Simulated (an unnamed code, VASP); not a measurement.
# C ((7,0) C nanotube) in two plane-wave programs, part 2 of 2

Aim: how closely do two programs agree when they are given the same cell, functional and k mesh? The cell is taken from a series of runs on this material, whose earlier steps may have relaxed, scaled, displaced or heated it; both programs get it as it stands. Other levels of theory on this material are compared in a session of their own.

VASP 6.6.1 and the unnamed code.

So far: Starting point; VASP: single point, LDA.

### 3. The unnamed code: single point, LDA

Level of this step: the unnamed code beside VASP: Kohn-Sham DFT, plane waves, LDA (unnamed code).

The unnamed code runs on its default PAW (the set named soft_2) files.

The same cell, functional (in two slightly different forms), mesh and smearing now go to the unnamed code, which takes its cutoff from its data sets.

input.yaml reads:

```yaml
crystal:
  lattice:
    - [12.28, 0.0, 0.0]
    - [0.0, 12.143, 0.0]
    - [0.0, 0.0, 4.2692305357]
  atoms:
    - { symbol: C, position: [0.294837054, 0.599906036, 0.000547263] }
    - { symbol: C, position: [0.294837054, 0.400078229, 0.000547263] }
    - { symbol: C, position: [0.449335517, 0.724500678, 0.000543421] }
    - { symbol: C, position: [0.449335517, 0.275483587, 0.000543421] }
    - { symbol: C, position: [0.641979786, 0.680020311, 0.000538258] }
    - { symbol: C, position: [0.641979786, 0.319963954, 0.000538258] }
    - { symbol: C, position: [0.727743252, 0.499992133, 0.00053924] }
    - { symbol: C, position: [0.294837054, 0.599906036, 0.33278607] }
    - { symbol: C, position: [0.294837054, 0.400078229, 0.33278607] }
    - { symbol: C, position: [0.449335517, 0.724500678, 0.332789912] }
    - { symbol: C, position: [0.449335517, 0.275483587, 0.332789912] }
    - { symbol: C, position: [0.641979786, 0.680020311, 0.332795075] }
    - { symbol: C, position: [0.641979786, 0.319963954, 0.332795075] }
    - { symbol: C, position: [0.727743252, 0.499992133, 0.332794093] }
    - { symbol: C, position: [0.272273786, 0.499992133, 0.50053924] }
    - { symbol: C, position: [0.358037252, 0.680020311, 0.500538258] }
    - { symbol: C, position: [0.358037252, 0.319963954, 0.500538258] }
    - { symbol: C, position: [0.55068152, 0.724500678, 0.500543421] }
    - { symbol: C, position: [0.55068152, 0.275483587, 0.500543421] }
    - { symbol: C, position: [0.705179983, 0.599906036, 0.500547263] }
    - { symbol: C, position: [0.705179983, 0.400078229, 0.500547263] }
    - { symbol: C, position: [0.272273786, 0.499992133, 0.832794093] }
    - { symbol: C, position: [0.358037252, 0.680020311, 0.832795075] }
    - { symbol: C, position: [0.358037252, 0.319963954, 0.832795075] }
    - { symbol: C, position: [0.55068152, 0.724500678, 0.832789912] }
    - { symbol: C, position: [0.55068152, 0.275483587, 0.832789912] }
    - { symbol: C, position: [0.705179983, 0.599906036, 0.83278607] }
    - { symbol: C, position: [0.705179983, 0.400078229, 0.83278607] }
kpoints:
  mp_grid: { grid: [1, 1, 15] }
  band_path: { path: ["Γ", Z], npoints: 50 }
scf:
  occupations: { method: fermi_dirac, width: 0.05 }
hamiltonian:
  xc: lda
```

The run is started by

```
dft run input.yaml --threads 4 --pin off --max-ram 16384MiB --backend cpu --events-out ev --progress --plain --runs-dir out
```

Numbers of over 12 decimals in the logs are rounded to 6 here.

Output:

```text
Engine: dft, aarch64-unknown-linux-gnu
Pseudopotentials: kind: paw
Pseudopotential: C, paw, valence charge 4, recommended cutoff 420 eV (normal), C.paw
Functional definition: SPW92
  exchange = slater_x
  correlation = pw_c
Crystal: 28 atoms, lattice volume = 636.611 Å³
Basis set: ecut = 420 eV, 12415 PW (Γ)
Bands: 84, of which v1, the nominal top of the filled ones, is band 56 counted from 1 (55 counted from 0)
Symmetry: 8 space group operations
Space group: Pmma (ITA 51), of the structure as read, at distance tolerance 8.6e-5 Å
k-points: 8 of 15
Non-local potential: C, projectors of the file, l = 0: 2, l = 1: 2, l = 2: 1
PAW form: soft (Blöchl's): semilocal exchange-correlation on the pseudo side does not see the compensation charge
PAW frozen core: C, regenerated for the run's functional, and the local potential with it (the file was generated under x = pbe(κ = 0.804, μ = 0.219515), c = pbe(β = 0.066725))
PAW one-centre angular grid: C, 110 points (default); XC on 64 Gauss nodes
Initial density: superposition of atomic densities (neutral atoms: chi_scale 0, normalization atom), corrected by the library's trained network
Initial wavefunctions: pseudopotential atomic-orbital guess
Functional: x = slater, c = lda
SCF iter   1: F=—  HF=-6795.455882 eV  |F-HF|=—  |Δ(HF+E_count)|=         —  Δρ=4.04e-3  dr2=5.12e-2  ethr=1.77e-3  ⟨swp⟩=13.5  Hψ=4898  notcnv=0  defer=64
preconditioner: auto → Resta (q_TF=auto, 2.042 Å⁻¹)  ε∞=2.2  [insulator: Δε(μ)=0.183 eV  Ē_g=13.950 eV  σ=0.050 eV  W_gap=0.71  n_scr=86 (ndim 8)  ℏωp=15.6 eV  f_vac=0.575  D(μ)=0.90/eV (n_scr^D=0)  ε∞_Penn≈2.2  vacuum switching on, ρ_ref=1.4e-2 e/Å³]
SCF iter   2: F=—  HF=-6795.462091 eV  |F-HF|=—  |Δ(HF+E_count)|=   6.21e-3  Δρ=2.11e-3  dr2=1.52e-2  ethr=4.57e-5  ⟨swp⟩=2.0  Hψ=953  notcnv=0  defer=108
SCF iter   3: F=—  HF=-6795.469330 eV  |F-HF|=—  |Δ(HF+E_count)|=   7.24e-3  Δρ=1.39e-4  dr2=1.93e-4  ethr=1.36e-5  ⟨swp⟩=2.8  Hψ=856  notcnv=0  defer=108
SCF iter   4: F=—  HF=-6795.469465 eV  |F-HF|=—  |Δ(HF+E_count)|=   1.35e-4  Δρ=4.88e-5  dr2=1.97e-5  ethr=1.72e-7  ⟨swp⟩=2.2  Hψ=952  notcnv=0  defer=108
SCF iter   5: F=—  HF=-6795.469874 eV  |F-HF|=—  |Δ(HF+E_count)|=   4.09e-4  Δρ=1.78e-5  dr2=3.26e-6  ethr=1.76e-8  ⟨swp⟩=2.0  Hψ=939  notcnv=0  defer=112
SCF iter   6: F=—  HF=-6795.469874 eV  |F-HF|=—  |Δ(HF+E_count)|=   5.49e-7  Δρ=7.33e-6  dr2=4.37e-7  ethr=2.91e-9  ⟨swp⟩=2.0  Hψ=938  notcnv=0  defer=112
SCF iter   7: F=-6795.469873 eV  HF=-6795.469873 eV  |F-HF|=1.85e-8  |Δ(HF+E_count)|=   9.07e-8  Δρ=1.94e-6  dr2=3.31e-8  ethr=8.93e-11  ⟨swp⟩=20.6  Hψ=3894  notcnv=0
SCF 1 converged in 7 iterations: F = -6795.469873 eV  dr2 = 3.31e-8
  greatest PAW one-centre occupation: 0.662 electrons in one spin orbital (limit 2), on the C atom at site 23 (counted from 0), in its partial waves of l = 0
NSCF: frozen V_eff on 51 k-points
SCF converged after 7 iterations
Free energy (F): -6795.469873 eV
Harris-Foulkes:  -6795.469873 eV  (|F-HF|=1.85e-8)
Internal energy: -6795.462058 eV  (E = F + TS)
E sigma→0 (E₀):  -6795.465966 eV
Entropy (-TS):   -0.007815 eV (-0.279 meV/atom)
Fermi energy:    -0.512950 eV
--- Per-component energies (eV) ---
  E_band       = -1038.938036
  E_kinetic    = 2536.069796
  E_local      = -22799.954311  (includes V_loc(G=0)·N_el)
  E_nonlocal   = 792.685773
  E_hartree    = 10145.931371
  E_xc         = -1324.559625
  E_vxc        = -1646.439453  (∫ρ·V_xc dr)
  E_paw        = -2571.573974  (= ΣΔE_a)
  E_vpaw       = -213.140421  (= ΣTr[D̂ρ^β])
  E_aug_tail   = 0.000245  (compensation charges beyond the density's cutoff)
  E_ewald      = 6424.179358
  E_core_change = 1.759310  (= ΣΔE_core)
  E_smearing   = -0.007815  (= −TS)
  E_closure    = -0.000000  (closes the sum)
  Σ components = -6795.469873   (vs F -6795.469873, Δ=0.00e0)
--- Band table (eV; the first three rows and the last of 8) ---
  k-point 0: bands = [... 52 lower, -1.3551, -1.3471, -0.6251, -0.6241, -0.4398, 0.1390, 0.1416, 0.2195, ... 24 higher]
  k-point 1: bands = [... 52 lower, -1.3721, -1.3645, -0.9339, -0.9326, -0.2273, 0.3510, 0.3537, 0.5219, ... 24 higher]
  k-point 2: bands = [... 52 lower, -1.4656, -1.4641, -1.4267, -1.4202, 0.2537, 0.8377, 0.8406, 1.0366, ... 24 higher]
  k-point 7: bands = [... 52 lower, -2.6244, -2.6235, -2.3676, -2.3666, 2.0441, 2.0593, 2.3330, 2.3473, ... 24 higher]
```

It took 41 s on 4 threads of Arm Neoverse V1, shared host; peak memory 2.1 GiB.

Reading the cycles: dr2 is the Hartree energy of the density residual (eV), the measure of convergence; HF is the Harris–Foulkes estimate of the energy, which meets the free energy F at convergence.

### 4. Comparison

Known differences besides the potentials themselves: the cutoff is 420 eV in the unnamed code and 520 eV in VASP; VASP's log shows a relativistic correction to its local exchange, the unnamed code's none. Total energies have different zeros and are not compared.

The two programs side by side:

```csv
quantity,unnamed code,VASP,difference
gap on the k mesh (eV),0.184,0.181,+0.003
```

A gap on the mesh is an upper bound, since the band edges may lie between its points.

### 5. The unnamed code: single point, PBEsol

With cell and atoms fixed, the geometry can't cause a difference; cores, projectors, grids and the points listed under the comparison can.

The cell is taken from a series of runs on this material, whose earlier steps may have relaxed, scaled, displaced or heated it; both programs get it as it stands.

input.yaml, as its differences from that of step 3:

```diff
@@ -40,2 +40,2 @@
 hamiltonian:
-  xc: lda
+  xc: pbesol
```

Output:

```text
[...]
Crystal: 28 atoms, lattice volume = 636.611 Å³
Basis set: ecut = 420 eV, 12415 PW (Γ)
Bands: 84, of which v1, the nominal top of the filled ones, is band 56 counted from 1 (55 counted from 0)
Symmetry: 8 space group operations
[...]
k-points: 8 of 15
[...]
--- Band table (eV; the first three rows and the last of 8) ---
  k-point 0: bands = [... 52 lower, -1.1409, -1.1328, -0.4200, -0.4191, -0.2446, 0.3517, 0.3544, 0.4415, ... 24 higher]
  k-point 1: bands = [... 52 lower, -1.1586, -1.1508, -0.7282, -0.7270, -0.0325, 0.5637, 0.5664, 0.7441, ... 24 higher]
  k-point 2: bands = [... 52 lower, -1.2611, -1.2597, -1.2148, -1.2082, 0.4475, 1.0513, 1.0543, 1.2622, ... 24 higher]
  k-point 7: bands = [... 52 lower, -2.4209, -2.4200, -2.1641, -2.1630, 2.2862, 2.3018, 2.5765, 2.5912, ... 24 higher]
[key lines of the parts left out:]
SCF converged after 7 iterations
Free energy (F): -6900.011867 eV
Fermi energy:    -0.312578 eV
```

Elapsed: 42 s, on 4 threads of Arm Neoverse V1, shared host; peak memory 2 GiB.

### 6. VASP: single point, PBEsol

The same cell, functional, mesh and smearing now go to VASP, with its own data sets.

INCAR reads:

```
SYSTEM = C
PREC = Accurate
ENCUT = 520
EDIFF = 1E-06
NELM = 120
ISMEAR = -1
SIGMA = 0.05
LREAL = .FALSE.
ALGO = Normal
GGA = PS
NBANDS = 76
LORBIT = 11
LWAVE = .FALSE.
LCHARG = .FALSE.
ISIF = 2
LASPH = .TRUE.
GGA_COMPAT = .FALSE.
EFERMI = MIDGAP
KPAR = 4
```

POSCAR reads:

```
C
1.0
   12.2800000000      0.0000000000      0.0000000000
    0.0000000000     12.1430000000      0.0000000000
    0.0000000000      0.0000000000      4.2692305357
C
28
Direct
    0.2948370540      0.5999060360      0.0005472630
    0.2948370540      0.4000782290      0.0005472630
    0.4493355170      0.7245006780      0.0005434210
    0.4493355170      0.2754835870      0.0005434210
    0.6419797855      0.6800203110      0.0005382580
    0.6419797855      0.3199639540      0.0005382580
    0.7277432515      0.4999921325      0.0005392400
    0.2948370540      0.5999060360      0.3327860700
    0.2948370540      0.4000782290      0.3327860700
    0.4493355170      0.7245006780      0.3327899120
    0.4493355170      0.2754835870      0.3327899120
    0.6419797855      0.6800203110      0.3327950750
    0.6419797855      0.3199639540      0.3327950750
    0.7277432515      0.4999921325      0.3327940930
    0.2722737855      0.4999921325      0.5005392400
    0.3580372515      0.6800203110      0.5005382580
    0.3580372515      0.3199639540      0.5005382580
    0.5506815200      0.7245006780      0.5005434210
    0.5506815200      0.2754835870      0.5005434210
    0.7051799830      0.5999060360      0.5005472630
    0.7051799830      0.4000782290      0.5005472630
    0.2722737855      0.4999921325      0.8327940930
    0.3580372515      0.6800203110      0.8327950750
    0.3580372515      0.3199639540      0.8327950750
    0.5506815200      0.7245006780      0.8327899120
    0.5506815200      0.2754835870      0.8327899120
    0.7051799830      0.5999060360      0.8327860700
    0.7051799830      0.4000782290      0.8327860700
```

KPOINTS reads:

```
Automatic mesh
0
Gamma
1 1 15
0 0 0
```

The projector-augmented-wave data sets are C (PBE family, release 64).

The run is started by

```
mpirun -np 4 vasp_std
```

Output:

```text
[banner, memory and clock lines left out]
running    4 mpi-ranks, on    1 nodes
[...]
[... a notice as in an earlier step ...]

 [... a notice as in an earlier step ...]

 LDA part: xc-table for (Slater+PW92), standard interpolation
 POSCAR, INCAR and KPOINTS ok, starting setup
[...]
entering main loop
       N       E                     dE             d eps       ncg     rms          rms(c)
DAV:   1     0.844514438322E+03    0.84451E+03   -0.48116E+04  1248   0.122E+03
DAV:   2    -0.154130863755E+03   -0.99865E+03   -0.95568E+03  1696   0.290E+02
DAV:   3    -0.275825487671E+03   -0.12169E+03   -0.12055E+03  1472   0.104E+02
DAV:   4    -0.279491201067E+03   -0.36657E+01   -0.36471E+01  1560   0.214E+01
[...]
DAV:  16    -0.262752419831E+03   -0.30751E-03   -0.61992E-05  1328   0.170E-02    0.895E-03
DAV:  17    -0.262752421119E+03   -0.12885E-05   -0.22563E-06  1124   0.454E-03    0.246E-03
DAV:  18    -0.262752421029E+03    0.89931E-07   -0.73955E-07  1020   0.292E-03
   1 F= -.26275242E+03 E0= -.26274823E+03  d E =-.837346E-02
```

Parts of OUTCAR (step 6):

```text
  Total       -2.4098352     -2.4032040     -4.1296467      0.0000000     -0.0000000      0.0000000
  in kB       -6.0649044     -6.0482154    -10.3932054      0.0000000     -0.0000000      0.0000000
  external PRESSURE =      -7.5021084 kB  Pullay stress =       0.0000000 kB

 POSITION                                       TOTAL-FORCE (eV/Angst)
 -----------------------------------------------------------------------------------
      3.62060      7.28466      0.00234         0.051489     -0.024615     -0.002842
      3.62060      4.85815      0.00234         0.051489      0.024615     -0.002842
      5.51784      8.79761      0.00232         0.013197     -0.055710     -0.002263
      5.51784      3.34520      0.00232         0.013197      0.055710     -0.002263
      7.88351      8.25749      0.00230        -0.035504     -0.044503     -0.002261
      7.88351      3.88532      0.00230        -0.035504      0.044503     -0.002261
      8.93669      6.07140      0.00230        -0.057075      0.000000     -0.002367
      3.62060      7.28466      1.42074         0.051489     -0.024615      0.002842
      3.62060      4.85815      1.42074         0.051489      0.024615      0.002842
      5.51784      8.79761      1.42076         0.013197     -0.055710      0.002263
      5.51784      3.34520      1.42076         0.013197      0.055710      0.002263
      7.88351      8.25749      1.42078        -0.035504     -0.044503      0.002261
      7.88351      3.88532      1.42078        -0.035504      0.044503      0.002261
      8.93669      6.07140      1.42077        -0.057075      0.000000      0.002367
[...]
-----------------------------------------------------------------------------------
    total drift:                               -0.000001      0.000000      0.000074

  FREE ENERGIE OF THE ION-ELECTRON SYSTEM (eV)
  ---------------------------------------------------
  free  energy   TOTEN  =      -262.7524210293 eV

  energy  without entropy=     -262.7440475680  energy(sigma->0) =     -262.74823430

[... 2 parts as in an earlier step ...]

[... 1 further part left out ...]
[key lines of the parts left out:]
E-fermi :  -1.2065
```

### 7. Differences

What differs besides the data sets and the points named for the pairs above, as far as they apply: the unnamed code makes its cores anew for this functional, VASP keeps those of its PBE data sets. Total energies have different zeros and are not compared.

Both answers:

```csv
quantity,unnamed code,VASP,difference
gap on the k mesh (eV),0.174,0.172,+0.003
```

A gap on the mesh is an upper bound, since the band edges may lie between its points.

### 8. Summary of results

```json
{
 "difference in gap on the k mesh (single point, LDA)": "0.0030 eV",
 "difference in gap on the k mesh (single point, PBEsol)": "0.0027 eV"
}
```

In words: The difference in gap on the k mesh is 0.0030 eV (single point, LDA), within the 0.08 eV picked in this series as the mark of a large difference. 5 further pairs of this series are not shown here. Such differences can come from data sets, numerical settings and the points named under the comparisons, not from the functional's error against experiment.

[Lines on the potential files, build, host, timing and source positions are cut from VASP's logs without a mark.]

[Logs are printed without paths, hosts, clocks, repeated set-up lines and the standing remarks that a program may print on its own settings, such as how far it seeks lower states.]

[Hosts, paths, dates, database ids (printed as entryN), source tags and the programs' standing remarks are cut or masked in the printed files.]

[VASP runs that did not converge can be left out without a line of their own.]
